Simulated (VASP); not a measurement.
# LiTlF4 (P4/mmm) in VASP: band structure with LDA

Aim: the band structure of LiTlF4 with LDA.

Program: VASP 6.6.1. These are calculated values, not measurements. Logs are shortened: lines on timing, memory, paths and dates and some standing lists are left out, and cuts for length are marked.

## (1) The structure

Symmetry: P4/mmm, No. 123, tetragonal system. The conventional cell has a = 3.538 Å, b = 3.538 Å, c = 5.993 Å, α = 90.00°, β = 90.00°, γ = 90.00°. Li (site symmetry 4/mmm) has 10 F at 2.37 to 2.58 Å as nearest neighbours. Tl (site symmetry 4/mmm) has 10 F at 2.37 to 2.58 Å as nearest neighbours. F (site symmetry 4mm) has 1 F at 1.26 Å as nearest neighbours. F (site symmetry 4mm) has 1 F at 1.26 Å as nearest neighbours.

The cell was built by a generator and needn't be a form met in nature.

## (2) Band structure, LDA

INCAR

```
PREC = Accurate
ENCUT = 520
EDIFF = 1E-7
ISMEAR = -1
SIGMA = 0.02
LREAL = False
LASPH = True
NELM = 60
ALGO = Normal
ISIF = 2
LWAVE = False
LCHARG = False
GGA = CA
NBANDS = 31
```

LiTlF4.cif

```cif
data_LiTlF4
_cell_length_a 3.53823674
_cell_length_b 3.53823674
_cell_length_c 5.99258643
_cell_angle_alpha 90.00000000
_cell_angle_beta 90.00000000
_cell_angle_gamma 90.00000000
_space_group_name_H-M_alt 'P4/mmm'
_space_group_name_Hall '-P 4 2'
_space_group_IT_number 123
loop_
_space_group_symop_operation_xyz
'x,y,z'
'-x,-y,-z'
'-y,x,z'
'y,-x,-z'
'-x,-y,z'
'x,y,-z'
'y,-x,z'
'-y,x,-z'
'x,-y,-z'
'-x,y,z'
'-y,-x,-z'
'y,x,z'
'-x,y,-z'
'x,-y,z'
'y,x,-z'
'-y,-x,z'
loop_
_atom_site_label
_atom_site_type_symbol
_atom_site_symmetry_multiplicity
_atom_site_Wyckoff_symbol
_atom_site_fract_x
_atom_site_fract_y
_atom_site_fract_z
_atom_site_occupancy
Li1 Li 1 d 0.5000000000 0.5000000000 0.5000000000 1
Tl1 Tl 1 a 0.0000000000 0.0000000000 0.0000000000 1
F1 F 2 g 0.0000000000 0.0000000000 0.6049659800 1
F2 F 2 h 0.5000000000 0.5000000000 0.1051210000 1
```

KPOINTS

```
Automatic mesh
0
Gamma
  8 8 5
```

POSCAR

```
Li Tl F 
 1.0000000000000000
     3.5382367399999999    0.0000000000000000    0.0000000000000000
     0.0000000000000000    3.5382367399999999    0.0000000000000000
     0.0000000000000000    0.0000000000000000    5.9925864300000002
 Li  Tl  F  
   1   1   4
Cartesian
  1.7691183699999999  1.7691183699999999  2.9962932150000001
  0.0000000000000000  0.0000000000000000  0.0000000000000000
  0.0000000000000000  0.0000000000000000  3.6253109223596516
  0.0000000000000000  0.0000000000000000  2.3672755076403487
  1.7691183699999999  1.7691183699999999  0.6299466781080301
  1.7691183699999999  1.7691183699999999  5.3626397518919697
```

KPOINTS_OPT

```
path GXMGZRAZ,XR,MA
20
line-mode
reciprocal
 0.0000000000  0.0000000000  0.0000000000  G
 0.0000000000  0.5000000000  0.0000000000  X

 0.0000000000  0.5000000000  0.0000000000  X
 0.5000000000  0.5000000000  0.0000000000  M

 0.5000000000  0.5000000000  0.0000000000  M
 0.0000000000  0.0000000000  0.0000000000  G

 0.0000000000  0.0000000000  0.0000000000  G
 0.0000000000  0.0000000000  0.5000000000  Z

 0.0000000000  0.0000000000  0.5000000000  Z
 0.0000000000  0.5000000000  0.5000000000  R

 0.0000000000  0.5000000000  0.5000000000  R
 0.5000000000  0.5000000000  0.5000000000  A

 0.5000000000  0.5000000000  0.5000000000  A
 0.0000000000  0.0000000000  0.5000000000  Z

 0.0000000000  0.5000000000  0.0000000000  X
 0.0000000000  0.5000000000  0.5000000000  R

 0.5000000000  0.5000000000  0.0000000000  M
 0.5000000000  0.5000000000  0.5000000000  A
```

Potentials or basis: VASP PAW LDA potentials, release 64 (Li_sv, Tl_d, F).

Launch:

```
> ase convert -i cif -o vasp LiTlF4.cif POSCAR
> cat potpaw_LDA.64/Li_sv/POTCAR potpaw_LDA.64/Tl_d/POTCAR potpaw_LDA.64/F/POTCAR > POTCAR
> mpirun -np 1 vasp_std > vasp.out
```

OUTCAR:

```text
PREC = Accurate
   ENCUT = 520
   EDIFF = 1E-7
   ISMEAR = -1
   LREAL = False
   LASPH = True
   NELM = 60
   ISIF = 2
   GGA = CA

 ion  position               nearest neighbor table
   1  0.500  0.500  0.500-
   2  0.000  0.000  0.000-   3 2.37   4 2.37   5 2.58   6 2.58   5 2.58   6 2.58   5 2.58   6 2.58
                             5 2.58   6 2.58
   3  0.000  0.000  0.605-   4 1.26   2 2.37
   4  0.000  0.000  0.395-   3 1.26   2 2.37
   5  0.500  0.500  0.105-   6 1.26   2 2.58   2 2.58   2 2.58   2 2.58
   6  0.500  0.500  0.895-   5 1.26   2 2.58   2 2.58   2 2.58   2 2.58

  LATTYP: Found a simple tetragonal cell.
 ALAT       =     3.5382367400
 C/A-ratio  =     1.6936646331

  Lattice vectors:

 A1 = (   3.5382367400,   0.0000000000,   0.0000000000)
 A2 = (   0.0000000000,   3.5382367400,   0.0000000000)
 A3 = (   0.0000000000,   0.0000000000,   5.9925864300)

Analysis of symmetry for initial positions (statically):
=====================================================================
 Subroutine PRICEL returns:
 Original cell was already a primitive cell.

 Routine SETGRP: Setting up the symmetry group for a
 simple tetragonal supercell.

 Subroutine GETGRP returns: Found 16 space group operations
 (whereof 16 operations were pure point group operations)
 out of a pool of 16 trial point group operations.

The static configuration has the point symmetry D_4h.

Analysis of symmetry for dynamics (positions and initial velocities):
=====================================================================
 Subroutine PRICEL returns:
 Original cell was already a primitive cell.

 Routine SETGRP: Setting up the symmetry group for a
 simple tetragonal supercell.

 Subroutine GETGRP returns: Found 16 space group operations
 (whereof 16 operations were pure point group operations)
 out of a pool of 16 trial point group operations.

The dynamic configuration has the point symmetry D_4h.

 Subroutine INISYM returns: Found 16 space group operations
 (whereof 16 operations are pure point group operations),
 and found     1 'primitive' translations

----------------------------------------------------------------------------------------

                                     Primitive cell

  volume of cell :      75.0219

  direct lattice vectors                    reciprocal lattice vectors
     3.538236740  0.000000000  0.000000000     0.282626651  0.000000000  0.000000000
     0.000000000  3.538236740  0.000000000     0.000000000  0.282626651  0.000000000
     0.000000000  0.000000000  5.992586430     0.000000000  0.000000000  0.166872854

  length of vectors
     3.538236740  3.538236740  5.992586430     0.282626651  0.282626651  0.166872854

  position of ions in fractional coordinates (direct lattice)
     0.500000000  0.500000000  0.500000000
     0.000000000  0.000000000  0.000000000
     0.000000000  0.000000000  0.604965980
     0.000000000  0.000000000  0.395034020
     0.500000000  0.500000000  0.105121000
     0.500000000  0.500000000  0.894879000

  ion indices of the primitive-cell ions
   primitive index   ion index
                 1           1
                 2           2
                 3           3
                 4           4
                 5           5
                 6           6

----------------------------------------------------------------------------------------

 KPOINTS: Automatic mesh

Automatic generation of k-mesh.
 Grid dimensions read from file:
 generate k-points for:    8    8    5

 Generating k-lattice:

  Cartesian coordinates                     Fractional coordinates (reciprocal lattice)
     0.035328331  0.000000000  0.000000000     0.125000000  0.000000000  0.000000000
     0.000000000  0.035328331  0.000000000     0.000000000  0.125000000  0.000000000
     0.000000000  0.000000000  0.033374571     0.000000000  0.000000000  0.200000000

  Length of vectors
     0.035328331  0.035328331  0.033374571

  Shift w.r.t. Gamma in fractional coordinates (k-lattice)
     0.000000000  0.000000000  0.000000000

 Subroutine IBZKPT returns following result:
 ===========================================

 Found     45 irreducible k-points:

 Following reciprocal coordinates:
            Coordinates               Weight
  0.000000  0.000000  0.000000      1.000000
  0.125000  0.000000  0.000000      4.000000
  0.250000  0.000000  0.000000      4.000000
  0.375000  0.000000  0.000000      4.000000
  0.500000  0.000000  0.000000      2.000000
  0.125000  0.125000  0.000000      4.000000
[... 16 lines left out ...]
  0.375000  0.125000  0.200000     16.000000
  0.500000  0.125000  0.200000      8.000000
 [... further k-points ...]
   k-points           NKPTS =     45   k-points in BZ     NKDIM =     45   number of bands    NBANDS=     31
   number of dos      NEDOS =    301   number of ions     NIONS =      6
   total plane-waves  NPLWV =  37632
   dimension x,y,z NGX =    28 NGY =   28 NGZ =   48
   dimension x,y,z NGXF=    56 NGYF=   56 NGZF=   96
   ions per type =               1   1   4
   NGX,Y,Z   is equivalent  to a cutoff of  13.16, 13.16, 13.32 a.u.
   NGXF,Y,Z  is equivalent  to a cutoff of  26.31, 26.31, 26.63 a.u.
 SYSTEM =  unknown system
   PREC   = accura    normal or accurate (medium, high low for compatibility)
   ISTART =      0    job   : 0-new  1-cont  2-samecut
   ICHARG =      2    charge: 1-file 2-atom 10-const
   ISPIN  =      1    spin polarized calculation?
   LNONCOLLINEAR =      F non collinear calculations
   LSORBIT =      F    spin-orbit coupling
   LASPH  =      T    aspherical Exc in radial PAW
   ENCUT  =  520.0 eV  38.22 Ry    6.18 a.u.   6.58  6.58 11.14*2*pi/ulx,y,z
   NELM   =     60;   NELMIN=  2; NELMDL= -5     # of ELM steps
   EDIFF  = 0.1E-06   stopping-criterion for ELM
   LREAL  =      F    real-space projection
   EDIFFG = 0.1E-05   stopping-criterion for IOM
   NSW    =      0    number of steps for IOM
   IBRION =     -1    ionic relax: 0-MD 1-quasi-New 2-CG
   NFREE  =      0    steps in history (QN), initial steepest desc. (CG)
   ISIF   =      2    stress and relaxation
   ISYM   =      2    0-nonsym 1-usesym 2-fastsym
   POTIM  = 0.5000    time-step for ionic-motion
   TEBEG  =    0.0;   TEEND  =   0.0 temperature during run
   PSTRESS=    0.0 pullay stress
   NELECT =      44.0000    total number of electrons
   NUPDOWN=      -1.0000    fix difference up-down
   EMIN   =  10.00;   EMAX   =-10.00  energy-range for DOS
   EFERMI =   0.00;   METHOD = LEGACY
   ISMEAR =    -1;   SIGMA  =   0.02  broadening in eV -4-tet -1-fermi 0-gaus
   EFERMI_NEDOS =   21; number of points for ismear=-14 and -15
   IALGO  =     38    algorithm
   IMIX   =      4    mixing-type and parameters
     AMIX     =   0.40;   BMIX     =  1.00
     AMIX_MAG =   1.60;   BMIX_MAG =  1.00
  volume/ion in A,a.u.               =      12.50        84.38
  Fermi-wavevector in a.u.,A,eV,Ry     =   1.370344  2.589575 25.549612  1.877843
  Thomas-Fermi vector in A             =   2.496139
   LORBIT       =      0    0 simple, 1 ext, 2 COOP (PROOUT), +10 PAW based schemes
   GGA     = CA    functional components
   LHFCALC =     F    Hartree Fock is set to
   AEXX    =    0.0000 exact exchange contribution
   IVDW    =     0    specifies the selected vdW correction
   LEPSILON=     F    determine dielectric tensor
   LRPA    =     F    only Hartree local field effects (RPA)
 non-spin polarized calculation
  energy-cutoff  :      520.00
  volume of cell :       75.02
 maximum number of plane-waves:      2063
 NGX is ok and might be reduce to    28
   NGX = 13   NGY = 13   NGZ = 23

 number of electron      44.0000062 magnetization

 Free energy of the ion-electron system (eV)
  ---------------------------------------------------
  ext. energy  EPLUGINS =         0.00000000
  ---------------------------------------------------
  free energy    TOTEN  =        -9.65144828 eV

  energy without entropy =       -9.64310564  energy(sigma->0) =       -9.64727696

 E-fermi :   6.1478     XC(G=0): -10.3890

 val. band max:        6.1451892560   @ k =   0.5000   0.2500   0.4000
 cond. band min:       6.1487033468   @ k =   0.5000   0.0000   0.2000
 fundamental gap:      0.0035140908
 Fermi energy:         6.1477502127

 k-point     1 :       0.0000    0.0000    0.0000
  band No.  band energies     occupation
      1     -42.0140      2.00000
      2     -27.2282      2.00000
      3     -27.0280      2.00000
      4     -17.6714      2.00000
      5     -17.2038      2.00000
      6      -8.6127      2.00000
[... 23 lines left out ...]
     30      14.1742      0.00000
     31      14.1742      0.00000

 k-point     2 :       0.1250    0.0000    0.0000
  band No.  band energies     occupation
      1     -42.0137      2.00000
      2     -27.2244      2.00000
      3     -27.0228      2.00000
      4     -17.6549      2.00000
      5     -17.2142      2.00000
      6      -8.5945      2.00000
[... 23 lines left out ...]
     30      13.9740      0.00000
     31      14.1132      0.00000

 k-point     3 :       0.2500    0.0000    0.0000
  band No.  band energies     occupation
      1     -42.0132      2.00000
      2     -27.2156      2.00000
      3     -27.0110      2.00000
      4     -17.6127      2.00000
      5     -17.2431      2.00000
      6      -8.5487      2.00000
[... 23 lines left out ...]
     30      13.5413      0.00000
     31      15.4521      0.00000

 k-point     4 :       0.3750    0.0000    0.0000
  band No.  band energies     occupation
      1     -42.0127      2.00000
      2     -27.2071      2.00000
      3     -26.9989      2.00000
      4     -17.5614      2.00000
      5     -17.2819      2.00000
      6      -8.4990      2.00000
[... 635 lines left out ...]
     30      13.1874      0.00000
     31      15.2888      0.00000

 k-point    23 :       0.3750    0.1250    0.2000
  band No.  band energies     occupation
      1     -42.0125      2.00000
      2     -27.2026      2.00000
      3     -26.9982      2.00000
      4     -17.5687      2.00000
      5     -17.2857      2.00000
      6      -8.2555      2.00000
[... 23 lines left out ...]
     30      12.7621      0.00000
     31      15.5185      0.00000

 k-point    24 :       0.5000    0.1250    0.2000
  band No.  band energies     occupation
      1     -42.0123      2.00000
      2     -27.1996      2.00000
      3     -26.9934      2.00000
      4     -17.5528      2.00000
      5     -17.2950      2.00000
      6      -8.2365      2.00000
[... 23 lines left out ...]
     30      12.4718      0.00000
     31      16.1839      0.00000

 [... further k-points ...]

------------------------ aborting loop because EDIFF is reached ----------------------------------------

  FORCE on cell =-STRESS in cart. coord.  units (eV):
  Direction    XX          YY          ZZ          XY          YZ          ZX
  --------------------------------------------------------------------------------------
  -------------------------------------------------------------------------------------
  Total        6.4879494      6.4879494     70.4838010      0.0000000     -0.0000000      0.0000000
  in kB      138.5574735    138.5574735   1505.2610239      0.0000000     -0.0000000      0.0000000
  external PRESSURE =     594.1253237 kB  Pullay stress =       0.0000000 kB

 VOLUME and BASIS-vectors are now :
 -----------------------------------------------------------------------------
  energy-cutoff  :      520.00
  volume of cell :       75.02
      direct lattice vectors                 reciprocal lattice vectors
     3.538236740  0.000000000  0.000000000     0.282626651  0.000000000  0.000000000
     0.000000000  3.538236740  0.000000000     0.000000000  0.282626651  0.000000000
     0.000000000  0.000000000  5.992586430     0.000000000  0.000000000  0.166872854

 POSITION                                       TOTAL-FORCE (eV/Angst)
 -----------------------------------------------------------------------------------
      1.76912      1.76912      2.99629        -0.000000      0.000000      0.000000
      0.00000      0.00000      0.00000        -0.000000      0.000000      0.000000
      0.00000      0.00000      3.62531        -0.000000     -0.000000     24.078203
      0.00000      0.00000      2.36728         0.000000     -0.000000    -24.078203
      1.76912      1.76912      0.62995        -0.000000      0.000000     26.865771
      1.76912      1.76912      5.36264        -0.000000     -0.000000    -26.865771
 -----------------------------------------------------------------------------------
    total drift:                                0.000000      0.000000     -0.000000

  FREE ENERGIE OF THE ION-ELECTRON SYSTEM (eV)
  ---------------------------------------------------
  free  energy   TOTEN  =        -9.6514482768 eV

  energy  without entropy=       -9.6431056357  energy(sigma->0) =       -9.64727696
```

Run time: 4 min. Hardware: 1 thread of Intel Xeon 6975P-C (Granite Rapids), shared host; peak memory 0.27 GiB.

Results:

```
Free energy             : -9.6514 eV
Largest force           : 26.866 eV/Å
Band gap along the path : none (metal or under the smearing width)
```

Forces on the atoms (eV/Å):
```
Li    0.000   0.000   0.000
Tl    0.000   0.000   0.000
F     0.000   0.000  24.078
F     0.000   0.000 -24.078
F     0.000   0.000  26.866
F     0.000   0.000 -26.866
```

Levels at the corners of the path, in eV from the Fermi level:
```
point  band 20  band 21  band 22  band 23  band 24  band 25
    Γ    -5.76    -5.76    -1.80     0.13     0.32     3.47
    X    -6.04    -3.77    -0.72    -0.50     0.02     1.69
    X    -6.04    -3.77    -0.72    -0.50     0.02     1.69
    M    -5.77    -4.51    -0.74     0.04     1.88     1.88
    M    -5.77    -4.51    -0.74     0.04     1.88     1.88
    Γ    -5.76    -5.76    -1.80     0.13     0.32     3.47
    Γ    -5.76    -5.76    -1.80     0.13     0.32     3.47
    Z    -5.90    -5.90    -1.48     1.25     1.79     3.83
    Z    -5.90    -5.90    -1.48     1.25     1.79     3.83
    R    -6.04    -4.55    -0.30    -0.07     1.47     1.50
    R    -6.04    -4.55    -0.30    -0.07     1.47     1.50
    A    -6.02    -5.47     0.06     1.54     2.20     2.20
    A    -6.02    -5.47     0.06     1.54     2.20     2.20
    Z    -5.90    -5.90    -1.48     1.25     1.79     3.83
    X    -6.04    -3.77    -0.72    -0.50     0.02     1.69
    R    -6.04    -4.55    -0.30    -0.07     1.47     1.50
    M    -5.77    -4.51    -0.74     0.04     1.88     1.88
    A    -6.02    -5.47     0.06     1.54     2.20     2.20
```

Caveat: the cutoff is under 1.25 times the usual one of these potentials, so pressure, stress and relaxed cells hold a basis-set (Pulay) error; the pressure on the cell as given is tens of GPa; the standard files for N, O and F lose accuracy on very short bonds; spin-orbit coupling is left out, which moves the levels of the heavy elements; forces of over 1 eV/Å show positions far from the minimum, so gaps and moduli don't describe the material at rest.

## (3) The reference run

An earlier run on the cell as given: functional PBE; potentials or basis VASP PAW PBE potentials, release 64 (Li_sv, Tl_d, F); cutoff 520 eV; k mesh 8 × 8 × 5; occupations fermi-dirac, width 0.05 eV; no spin polarisation.

* Largest force: 28.424 eV/Å
* Band gap on the k mesh: none (metal or under the smearing width)
